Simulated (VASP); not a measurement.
**CdSe in VASP: how settings move the PBE single point**

Aim: see what changed inputs do to the PBE single point of CdSe built on the zincblende prototype, under -1.0 % equal strain in all directions.

Program: VASP 6.6.1. PAW datasets, plane waves. The values are computed, spin-unpolarised, and not measurements.

## Step 1: The structure to begin with

The cell comes from an earlier relaxation with r2SCAN in another program.

The symmetry is F-43m (No. 216, cubic); a = 6.074 Å in the conventional setting, 28.01 Å³ an atom. Near Cd stand 4 Se at 2.63 Å; near Se stand 4 Cd at 2.63 Å.

As a file:

```cif
data_structure
_symmetry_space_group_name_H-M 'P 1'
_symmetry_Int_Tables_number 1
_cell_length_a 4.2951
_cell_length_b 4.2951
_cell_length_c 4.2951
_cell_angle_alpha 60.000
_cell_angle_beta 60.000
_cell_angle_gamma 60.000
_cell_volume 56.03
loop_
_atom_site_label
_atom_site_type_symbol
_atom_site_fract_x
_atom_site_fract_y
_atom_site_fract_z
_atom_site_occupancy
Cd1 Cd 0.00000 0.00000 0.00000 1
Se1 Se 0.25000 0.25000 0.25000 1
```

## Step 2: Baseline

INCAR

```
ENCUT = 520.000000
SIGMA = 0.020000
EDIFF = 1.00e-07
GGA = PE
PREC = Accurate
IBRION = -1
ISIF = 2
ISMEAR = -1
NBANDS = 16
NELM = 120
NSW = 0
LASPH = .TRUE.
LCHARG = .FALSE.
LWAVE = .FALSE.
LREAL = .FALSE.
```

KPOINTS

```
KPOINTS created by Atomic Simulation Environment
0
Gamma
8 8 8
0 0 0
```

POSCAR

```
Cd Se
 1.0000000000000000
     0.0000000000000000    3.0371031557000001    3.0371031557000001
     3.0371031557000001    0.0000000000000000    3.0371031557000001
     3.0371031557000001    3.0371031557000001    0.0000000000000000
 Cd  Se
   1   1
Cartesian
  0.0000000000000000  0.0000000000000000  0.0000000000000000
  1.5185515778500005  1.5185515778500005  1.5185515778500005
```

A file KPOINTS_OPT adds named points for the levels; it doesn't enter the self-consistent loop.

Potentials: the recommended PBE PAW datasets, 18 valence electrons.

On the command line:

```console
> mpirun -np 1 vasp_std
```

The closing lines of the self-consistent loop in OSZICAR:

```text
DAV:  12    -0.546201587492E+01    0.13995E-06   -0.22525E-06  1112   0.192E-02    0.493E-03
DAV:  13    -0.546201638143E+01   -0.50651E-06   -0.15127E-06  1184   0.706E-03    0.247E-03
DAV:  14    -0.546201638453E+01   -0.31009E-08   -0.30116E-08   872   0.124E-03
   1 F= -.54620164E+01 E0= -.54620164E+01  d E =-.880560E-09
```

Wall time 16 s (1 MPI rank of Intel Xeon Platinum 8488C, shared host); peak memory 0.19 GiB.

Values of the reference: energy (σ→0) -5.4620 eV, pressure 3.39 GPa, gap on the mesh 0.62 eV.

## Step 3: Altered input 1

INCAR: that of step 2 with these lines changed.

```diff
@@ -9,3 +9,2 @@
 NBANDS = 16
-NELM = 120
 NSW = 0
@@ -15 +14,3 @@
 LREAL = .FALSE.
+AMIX = 0.8
+NELM = 51
```

KPOINTS

```
KPOINTS created by Atomic Simulation Environment
0
Gamma
12 12 12
0 0 0
```

POSCAR is that of step 2.

On the command line:

```console
> mpirun -np 1 vasp_std
```

Standard output, without the iteration lines:

```text
POSCAR found type information on POSCAR CdSe
 POSCAR found :  2 types and       2 ions
 LDA part: xc-table for (Slater+PW92), standard interpolation
 POSCAR, INCAR and KPOINTS ok, starting setup
 FFT: planning ... GRIDC
 FFT: planning ... GRID_SOFT
 FFT: planning ... GRID
 WAVECAR not read
 entering main loop
```

OSZICAR:

```text
N       E                     dE             d eps       ncg     rms          rms(c)
DAV:   1     0.110005638892E+03    0.11001E+03   -0.88782E+03  2336   0.101E+03
DAV:   2    -0.166798998979E+01   -0.11167E+03   -0.10561E+03  2784   0.250E+02
DAV:   3    -0.581921522822E+01   -0.41512E+01   -0.41449E+01  2776   0.505E+01
DAV:   4    -0.583659005615E+01   -0.17375E-01   -0.17374E-01  2928   0.329E+00
DAV:   5    -0.583669658082E+01   -0.10652E-03   -0.10652E-03  2840   0.223E-01    0.629E+00
DAV:   6    -0.553655817360E+01    0.30014E+00   -0.19762E+00  3400   0.169E+01    0.579E+00
DAV:   7    -0.545961480823E+01    0.76943E-01   -0.41009E-01  2712   0.875E+00    0.199E+00
DAV:   8    -0.546377718487E+01   -0.41624E-02   -0.36777E-02  2816   0.182E+00    0.767E-01
DAV:   9    -0.546279407687E+01    0.98311E-03   -0.35213E-03  2656   0.637E-01    0.147E-01
DAV:  10    -0.546277833772E+01    0.15739E-04   -0.39468E-04  2912   0.148E-01    0.418E-02
DAV:  11    -0.546276303690E+01    0.15301E-04   -0.52844E-05  2912   0.796E-02    0.124E-02
DAV:  12    -0.546276359802E+01   -0.56112E-06   -0.42733E-06  2504   0.149E-02    0.339E-03
DAV:  13    -0.546276340027E+01    0.19775E-06   -0.69057E-08  2376   0.197E-03    0.763E-04
DAV:  14    -0.546276339109E+01    0.91766E-08   -0.15625E-08  1400   0.837E-04
   1 F= -.54627634E+01 E0= -.54627634E+01  d E =-.308013E-09
```

OUTCAR, selected sections:

```text
k-points           NKPTS =     72   k-points in BZ     NKDIM =     72   number of bands    NBANDS=     16

   NELECT =      18.0000    total number of electrons

   dimension x,y,z NGX =    32 NGY =   32 NGZ =   32
   dimension x,y,z NGXF=    64 NGYF=   64 NGZF=   64

  energy-cutoff  :      520.00
  volume of cell :       56.03
      direct lattice vectors                 reciprocal lattice vectors
     0.000000000  3.037103156  3.037103156    -0.164630562  0.164630562  0.164630562
     3.037103156  0.000000000  3.037103156     0.164630562 -0.164630562  0.164630562
     3.037103156  3.037103156  0.000000000     0.164630562  0.164630562 -0.164630562

 k-points in reciprocal lattice and weights: KPOINTS created by Atomic Simulation Env
   0.00000000  0.00000000  0.00000000       0.001
   0.08333333  0.00000000  0.00000000       0.005
   0.16666667  0.00000000  0.00000000       0.005
   0.25000000  0.00000000  0.00000000       0.005
   0.33333333  0.00000000  0.00000000       0.005
   0.41666667  0.00000000  0.00000000       0.005
   0.50000000  0.00000000  0.00000000       0.002
   0.08333333  0.08333333  0.00000000       0.003
[... 64 more k-points ...]

 E-fermi :   1.2960

 k-point     1 :       0.0000    0.0000    0.0000
  band No.  band energies     occupation
      1     -11.6433      2.00000
      2      -6.9739      2.00000
      3      -6.9739      2.00000
      4      -6.9739      2.00000
      5      -6.5948      2.00000
      6      -6.5948      2.00000
      7       0.9735      2.00000
      8       0.9735      2.00000
      9       0.9735      2.00000
     10       1.5917      0.00000
     11       6.9095      0.00000
     12       6.9095      0.00000
     13       6.9095      0.00000
     14      10.7775      0.00000
     15      12.0833      0.00000
     16      12.0833      0.00000

 k-point     2 :       0.0833    0.0000    0.0000
  band No.  band energies     occupation
      1     -11.6185      2.00000
      2      -6.9658      2.00000
      3      -6.9658      2.00000
      4      -6.9530      2.00000
      5      -6.5954      2.00000
      6      -6.5954      2.00000
      7       0.2507      2.00000
      8       0.9146      2.00000
      9       0.9146      2.00000
     10       2.2235      0.00000
     11       6.7850      0.00000
     12       7.0072      0.00000
     13       7.0072      0.00000
     14      11.1853      0.00000
     15      11.5918      0.00000
     16      11.5918      0.00000

 k-point     3 :       0.1667    0.0000    0.0000
  band No.  band energies     occupation
      1     -11.5505      2.00000
      2      -6.9447      2.00000
      3      -6.9447      2.00000
      4      -6.8855      2.00000
      5      -6.5957      2.00000
      6      -6.5957      2.00000
      7      -0.7359      2.00000
      8       0.7617      2.00000
      9       0.7617      2.00000
     10       2.8999      0.00000
     11       6.6839      0.00000
     12       7.2352      0.00000
     13       7.2352      0.00000
     14      11.1099      0.00000
     15      11.1099      0.00000
     16      11.5166      0.00000

[... the tables of k-points 4 to 72 left out ...]

  Total        1.1870626      1.1870626      1.1870626     -0.0000000      0.0000000      0.0000000
  in kB       33.9449821     33.9449821     33.9449821     -0.0000000      0.0000000      0.0000000
  external PRESSURE =      33.9449821 kB  Pullay stress =       0.0000000 kB

 POSITION                                       TOTAL-FORCE (eV/Angst)
 -----------------------------------------------------------------------------------
      0.00000      0.00000      0.00000        -0.000000     -0.000000     -0.000000
      1.51855      1.51855      1.51855         0.000000      0.000000      0.000000
 -----------------------------------------------------------------------------------
    total drift:                               -0.000000     -0.000000     -0.000000

  FREE ENERGIE OF THE ION-ELECTRON SYSTEM (eV)
  ---------------------------------------------------
  free  energy   TOTEN  =        -5.4627633911 eV

  energy  without entropy=       -5.4627633908  energy(sigma->0) =       -5.46276339
```

Run time: 46 s. Hardware: 1 MPI rank of Intel Xeon Platinum 8488C, shared host; peak memory 0.21 GiB.

Changed: AMIX = 0.8, NELM = 51, mesh 12×12×12. The run ends normally. Against the reference the energy moves by -0.4 meV/atom.

## Step 4: Altered input 2

INCAR

```
ENCUT = 520.000000
SIGMA = 0.020000
EDIFF = 1.00e-07
PREC = Accurate
IBRION = -1
ISIF = 2
ISMEAR = -1
NBANDS = 16
NSW = 0
LASPH = .TRUE.
LCHARG = .FALSE.
LWAVE = .FALSE.
LREAL = Auto
METAGGA = RSCAN
ALGO = Conjugate
NELM = 91
```

KPOINTS is that of step 2.

POSCAR is that of step 2.

On the command line:

```console
> mpirun -np 1 vasp_std
```

Standard output, without the iteration lines:

```text
POSCAR found type information on POSCAR CdSe
 POSCAR found :  2 types and       2 ions
 -----------------------------------------------------------------------------
|                                                                             |
|                                                                             |
|     You have a (more or less) 'small supercell' and for smaller cells       |
|     it is recommended to use the reciprocal-space projection scheme!        |
|     The real-space optimization is not efficient for small cells and it     |
|     is also less accurate ...                                               |
|     Therefore, set LREAL=.FALSE. in the INCAR file.                         |
|                                                                             |
 -----------------------------------------------------------------------------

 -----------------------------------------------------------------------------
|                                                                             |
|                                                                             |
|     You enforced a specific xc type in the INCAR file but a different       |
|     I HOPE YOU KNOW WHAT YOU ARE DOING!                                     |
[... 15 lines left out ...]
 gam= 0.155 trial= 0.431  step=  0.8818 mean=  0.4312
 gam= 0.154 g(H,U,f)=  0.283E-02 0.107E-02 0.176E-15 ort(H,U,f) =-0.323E-02 0.336E-02 0.338E-15
 gam= 0.154 trial= 0.476  step=  0.7495 mean=  0.4762
 gam= 0.225 g(H,U,f)=  0.710E-03 0.166E-03 0.178E-16 ort(H,U,f) =-0.337E-03 0.328E-03 0.447E-16
 gam= 0.225 trial= 0.504  step=  0.6891 mean=  0.5036
 gam= 0.172 g(H,U,f)=  0.119E-03 0.310E-04 0.167E-17 ort(H,U,f) =-0.899E-04 0.112E-03 0.604E-17
 gam= 0.172 trial= 0.522  step=  0.8253 mean=  0.5221
 gam= 0.142 g(H,U,f)=  0.169E-04 0.448E-05 0.120E-18 ort(H,U,f) =-0.161E-04 0.144E-04 0.593E-18
 gam= 0.142 trial= 0.552  step=  0.8219 mean=  0.5524
 gam= 0.124 g(H,U,f)=  0.207E-05 0.593E-06 0.673E-20 ort(H,U,f) =-0.863E-06 0.201E-05 0.442E-19
 gam= 0.124 trial= 0.579  step=  0.6101 mean=  0.5794
 gam= 0.000 g(H,U,f)=  0.401E-06 0.959E-07 0.111E-20 ort(H,U,f) = 0.454E-06 0.339E-06 0.484E-20
 gam= 0.000 trial= 0.582  step=  0.9782 mean=  0.5825
 gam= 0.251 g(H,U,f)=  0.779E-07 0.467E-07 0.366E-21 ort(H,U,f) =-0.668E-07 0.650E-07 0.626E-21
 gam= 0.251 trial= 0.622  step=  0.2352 mean=  0.6220
  final corrected         step=  0.3527 harm=  0.7405 4th-ord=  0.0983
  steps along line     -0.62203E-04   0.62203E-04   0.62203E+00   0.23510E+00   0.23522E+00
  energies along line   0.77273E-11  -0.77273E-11   0.24924E-07   0.16427E-08   0.16328E-08
 trl  16    -0.632256762490E+02    0.16375E-08   -0.19780E-07   464   0.124E-06   0.848E-07
 gam= 0.000 g(H,U,f)=  0.211E-07 0.170E-07 0.179E-21 ort(H,U,f) = 0.271E-07 0.380E-07 0.363E-21
 gam= 0.000 trial= 0.583  step=  0.1932 mean=  0.5833
 final diagonalization occupied
```

OSZICAR:

```text
N       E                     dE             d eps       ncg     rms           ort
DAV:   1     0.490416610424E+02    0.49042E+02   -0.97231E+03   464   0.111E+03
DAV:   2    -0.636119803802E+02   -0.11265E+03   -0.10650E+03   464   0.254E+02
DAV:   3    -0.677734773694E+02   -0.41615E+01   -0.41558E+01   464   0.511E+01
DAV:   4    -0.677899986528E+02   -0.16521E-01   -0.16521E-01   464   0.323E+00
DAV:   5    -0.677901075212E+02   -0.10887E-03   -0.10887E-03   464   0.230E-01
SDA:   6    -0.624356181369E+02    0.53545E+01   -0.10887E-03   464   0.384E+01   0.000E+00
CGA:   7    -0.631519546065E+02   -0.71634E+00   -0.71719E+00   464   0.163E+00   0.271E-01
CGA:   8    -0.632125771222E+02   -0.60623E-01   -0.60387E-01   464   0.253E-01   0.134E-02
CGA:   9    -0.632238342142E+02   -0.11257E-01   -0.11228E-01   464   0.389E-02   0.135E-03
CGA:  10    -0.632252998660E+02   -0.14657E-02   -0.14667E-02   464   0.876E-03  -0.985E-05
CGA:  11    -0.632256029259E+02   -0.30306E-03   -0.30099E-03   464   0.150E-03   0.223E-04
CGA:  12    -0.632256662879E+02   -0.63362E-04   -0.63611E-04   464   0.214E-04  -0.165E-05
CGA:  13    -0.632256751417E+02   -0.88538E-05   -0.86994E-05   464   0.266E-05   0.115E-05
SDA:  14    -0.632256760085E+02   -0.86676E-06   -0.85490E-06   464   0.497E-06   0.792E-06
CGA:  15    -0.632256762506E+02   -0.24217E-06   -0.24287E-06   464   0.125E-06  -0.175E-08
 trl  16    -0.632256762490E+02    0.16375E-08   -0.19780E-07   464   0.124E-06   0.848E-07
SDA:  17    -0.632256762446E+02    0.60161E-08   -0.19780E-07   464   0.381E-07   0.650E-07
   1 F= -.63225676E+02 E0= -.63225676E+02  d E =-.272460E-11
```

OUTCAR, selected sections:

```text
k-points           NKPTS =     29   k-points in BZ     NKDIM =     29   number of bands    NBANDS=     16

   NELECT =      18.0000    total number of electrons

   dimension x,y,z NGX =    32 NGY =   32 NGZ =   32
   dimension x,y,z NGXF=    64 NGYF=   64 NGZF=   64

  energy-cutoff  :      520.00
  volume of cell :       56.03
      direct lattice vectors                 reciprocal lattice vectors
     0.000000000  3.037103156  3.037103156    -0.164630562  0.164630562  0.164630562
     3.037103156  0.000000000  3.037103156     0.164630562 -0.164630562  0.164630562
     3.037103156  3.037103156  0.000000000     0.164630562  0.164630562 -0.164630562

 k-points in reciprocal lattice and weights: KPOINTS created by Atomic Simulation Env
   0.00000000  0.00000000  0.00000000       0.002
   0.12500000  0.00000000  0.00000000       0.016
   0.25000000  0.00000000  0.00000000       0.016
   0.37500000  0.00000000  0.00000000       0.016
   0.50000000  0.00000000  0.00000000       0.008
   0.12500000  0.12500000  0.00000000       0.012
   0.25000000  0.12500000  0.00000000       0.047
   0.37500000  0.12500000  0.00000000       0.047
[... 21 more k-points ...]

 E-fermi :   1.0584

 k-point     1 :       0.0000    0.0000    0.0000
  band No.  band energies     occupation
      1     -12.4085      2.00000
      2      -7.5718      2.00000
      3      -7.5718      2.00000
      4      -7.5718      2.00000
      5      -7.1686      2.00000
      6      -7.1686      2.00000
      7       0.6309      2.00000
      8       0.6309      2.00000
      9       0.6309      2.00000
     10       1.6888      0.00000
     11       7.0898      0.00000
     12       7.0898      0.00000
     13       7.0898      0.00000
     14      10.9552      0.00000
     15      12.2821      0.00000
     16      12.2821      0.00000

 k-point     2 :       0.1250    0.0000    0.0000
  band No.  band energies     occupation
      1     -12.3532      2.00000
      2      -7.5537      2.00000
      3      -7.5537      2.00000
      4      -7.5199      2.00000
      5      -7.1695      2.00000
      6      -7.1695      2.00000
      7      -0.5088      2.00000
      8       0.5040      2.00000
      9       0.5040      2.00000
     10       2.6218      0.00000
     11       6.8416      0.00000
     12       7.2985      0.00000
     13       7.2985      0.00000
     14      11.4651      0.00000
     15      11.4651      0.00000
     16      11.6895      0.00000

 k-point     3 :       0.2500    0.0000    0.0000
  band No.  band energies     occupation
      1     -12.2183      2.00000
      2      -7.5137      2.00000
      3      -7.5137      2.00000
      4      -7.3450      2.00000
      5      -7.1663      2.00000
      6      -7.1663      2.00000
      7      -2.0238      2.00000
      8       0.2227      2.00000
      9       0.2227      2.00000
     10       3.3682      0.00000
     11       7.0369      0.00000
     12       7.6061      0.00000
     13       7.6061      0.00000
     14      11.2111      0.00000
     15      11.2233      0.00000
     16      11.2233      0.00000

[... the tables of k-points 4 to 29 left out ...]

  Total        0.6423998      0.6423998      0.6423998      0.0000000      0.0000000      0.0000000
  in kB       18.3699238     18.3699238     18.3699238      0.0000000      0.0000000      0.0000000
  external PRESSURE =      18.3699238 kB  Pullay stress =       0.0000000 kB

 POSITION                                       TOTAL-FORCE (eV/Angst)
 -----------------------------------------------------------------------------------
      0.00000      0.00000      0.00000         0.000000     -0.000000      0.000000
      1.51855      1.51855      1.51855        -0.000000      0.000000     -0.000000
 -----------------------------------------------------------------------------------
    total drift:                               -0.000002     -0.000002     -0.000002

  FREE ENERGIE OF THE ION-ELECTRON SYSTEM (eV)
  ---------------------------------------------------
  free  energy   TOTEN  =       -63.2256762446 eV

  energy  without entropy=      -63.2256762446  energy(sigma->0) =      -63.22567624
```

Wall time 81 s (1 MPI rank of Intel Xeon Platinum 8488C, shared host); peak memory 0.21 GiB.

Changed: LREAL = Auto, METAGGA = RSCAN, ALGO = Conjugate, NELM = 91. The run ends normally. Its total energy is on another scale than the reference's; the pressure goes from 3.4 to 1.8 GPa, the gap on the mesh goes from 0.62 to 1.06 eV. The functional is now rSCAN, on datasets made with PBE.

[end of part 1 of 2]
